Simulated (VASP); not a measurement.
Elastic constants (GPa) of a crystal from LDA (Ceperley-Alder, Perdew-Zunger), VASP's LDA PAW potentials (set 64) run with VASP 6.6.1:

```
       xx     yy     zz    yz    xz     xy
--  -----  -----  -----  ----  ----  -----
xx  610.7  114.9   -5.0   0.0   0.0    0.0
yy  114.9  610.7   -5.0   0.0   0.0    0.0
zz   -5.0   -5.0  457.5   0.0   0.0    0.0
yz    0.0    0.0    0.0  21.2   0.0    0.0
xz    0.0    0.0    0.0   0.0  21.2    0.0
xy    0.0    0.0    0.0   0.0   0.0  247.9
```

Finite-difference elastic constants of metals are sensitive to mesh and smearing; shear constants can be off by tens of GPa.

Work out the Voigt, Reuss and Hill moduli, Young's modulus and Poisson's ratio.

All eigenvalues are positive (smallest 21.2 GPa), so the crystal is stable. K_V = (C11+C22+C33+2(C12+C13+C23))/9 = (1678.9 + 2×104.9)/9 = 209.9 GPa; G_V = (1678.9 − 104.9 + 3×290.3)/15 = 163.0 GPa. From the compliances, K_R = 199.9 GPa and G_R = 47.1 GPa. Hill: K = 204.9 GPa, G = 105.0 GPa, E = 9KG/(3K+G) = 269.1 GPa, ν = (3K−2G)/(2(3K+G)) = 0.281. K/G = 1.95, above Pugh's 1.75; universal anisotropy A^U = 12.36.

With a density of 3.26 g/cm³, what are the mean sound speeds?

v_l = √((K+4G/3)/ρ) = 10.29 km/s and v_t = √(G/ρ) = 5.68 km/s. The crystal is AlB$_{2}$ (AlB2 type), hexagonal.

The compound is AlB2 in the AlB2 type structure. It was relaxed first. The electron count is odd and the run is not spin-polarised, which forces a metal.
